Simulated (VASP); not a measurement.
Method: PBE GGA, VASP's PBE PAW potentials (set 64) (plane waves; VASP 6.6.1).

Input for VASP

INCAR:
```
EDIFF=1E-6
ENCUT=600   ! plane-wave cut-off (eV)
LMAXMIX=4   ! l cut-off of mixed one-centre charges
LREAL=.FALSE.   ! projection in real space or not
ISMEAR=0   ! Gaussian
PREC=Accurate
SIGMA=0.136   ! width (eV)
ISIF=2
ALGO=Normal
GGA=PE   ! PBE
LCHARG=.FALSE.
SYSTEM=TiSe2
LASPH=.TRUE.   ! aspherical one-centre terms
LWAVE=.FALSE.
NELM=100
```

### KPOINTS
```
Automatic
0
gamma
 6 6 1
0 0 0
```

### POSCAR
```
TiSe2
1
    3.5433350000     0.0000000000     0.0000000000
   -1.7716680000     3.0686190000     0.0000000000
    0.0000000000     0.0000000000    16.9400230000
Ti Se
1 2
Direct
  0.0000000000   0.0000000000   0.5000000000
  0.3333330000   0.6666670000   0.5867770000
  0.6666670000   0.3333330000   0.4132230000
```

POTCAR, in this order: Ti_sv Se (PBE.64 set). Program: vasp_std.

Output

File OSZICAR:
```
       N       E                     dE             d eps       ncg     rms          rms(c)
DAV:   1     0.181142929262E+03    0.18114E+03   -0.12181E+04   264   0.136E+03
DAV:   2     0.418211972496E+01   -0.17696E+03   -0.17424E+03   280   0.304E+02
DAV:   3    -0.196438378912E+02   -0.23826E+02   -0.22995E+02   392   0.957E+01
DAV:   4    -0.210645822922E+02   -0.14207E+01   -0.14194E+01   320   0.231E+01
DAV:   5    -0.211853634628E+02   -0.12078E+00   -0.12078E+00   336   0.485E+00    0.129E+01
DAV:   6    -0.194790825380E+02    0.17063E+01   -0.40908E+01   320   0.490E+01    0.111E+01
DAV:   7    -0.186103813981E+02    0.86870E+00   -0.29311E+01   328   0.375E+01    0.565E+00
DAV:   8    -0.181700875536E+02    0.44029E+00   -0.52740E+00   280   0.175E+01    0.194E+00
DAV:   9    -0.181264348381E+02    0.43653E-01   -0.29608E-01   280   0.461E+00    0.677E-01
DAV:  10    -0.181232058363E+02    0.32290E-02   -0.35913E-02   304   0.132E+00    0.219E-01
DAV:  11    -0.181227227330E+02    0.48310E-03   -0.28014E-03   256   0.451E-01    0.127E-01
DAV:  12    -0.181222642686E+02    0.45846E-03   -0.17223E-03   312   0.281E-01    0.363E-02
DAV:  13    -0.181221336464E+02    0.13062E-03   -0.41933E-04   296   0.913E-02    0.184E-02
DAV:  14    -0.181221195847E+02    0.14062E-04   -0.14979E-04   240   0.577E-02    0.166E-02
DAV:  15    -0.181221965413E+02   -0.76957E-04   -0.39252E-05   264   0.375E-02    0.152E-02
DAV:  16    -0.181222759706E+02   -0.79429E-04   -0.76874E-05   336   0.586E-02    0.102E-02
DAV:  17    -0.181223282644E+02   -0.52294E-04   -0.16254E-05   272   0.287E-02    0.490E-03
DAV:  18    -0.181223884081E+02   -0.60144E-04   -0.43014E-06   224   0.765E-03    0.178E-03
DAV:  19    -0.181224121679E+02   -0.23760E-04   -0.23545E-06   224   0.502E-03    0.181E-03
DAV:  20    -0.181224184904E+02   -0.63226E-05   -0.55563E-07   184   0.228E-03    0.417E-04
DAV:  21    -0.181224206431E+02   -0.21527E-05   -0.14524E-07   168   0.135E-03    0.290E-04
DAV:  22    -0.181224209572E+02   -0.31406E-06   -0.19722E-08   112   0.768E-04
   1 F= -.18122421E+02 E0= -.18116610E+02  d E =-.116211E-01
```

OUTCAR:
```
------------------------ aborting loop because EDIFF is reached ----------------------------------------
  FORCE on cell =-STRESS in cart. coord.  units (eV):
  Direction    XX          YY          ZZ          XY          YZ          ZX
  --------------------------------------------------------------------------------------
  Total        1.1854097      1.1854104      2.6728392     -0.0000002      0.0000000     -0.0000000
  in kB       10.3112157     10.3112215     23.2495327     -0.0000017      0.0000000     -0.0000000
  external PRESSURE =      14.6239900 kB  Pullay stress =       0.0000000 kB
  volume of cell :      184.19
      direct lattice vectors                 reciprocal lattice vectors
     3.543335000  0.000000000  0.000000000     0.282219999  0.162939792  0.000000000
    -1.771668000  3.068619000  0.000000000     0.000000000  0.325879492  0.000000000
     0.000000000  0.000000000 16.940023000     0.000000000  0.000000000  0.059031797
  FREE ENERGIE OF THE ION-ELECTRON SYSTEM (eV)
  ---------------------------------------------------
  free  energy   TOTEN  =       -18.1224209572 eV

  energy  without entropy=      -18.1107998729  energy(sigma->0) =      -18.11661042
```
(Selected blocks of OUTCAR.)

The cell holds a wide vacuum, so values per volume refer to the whole cell.

The cell is a sheet with vacuum, built from a generated structure.
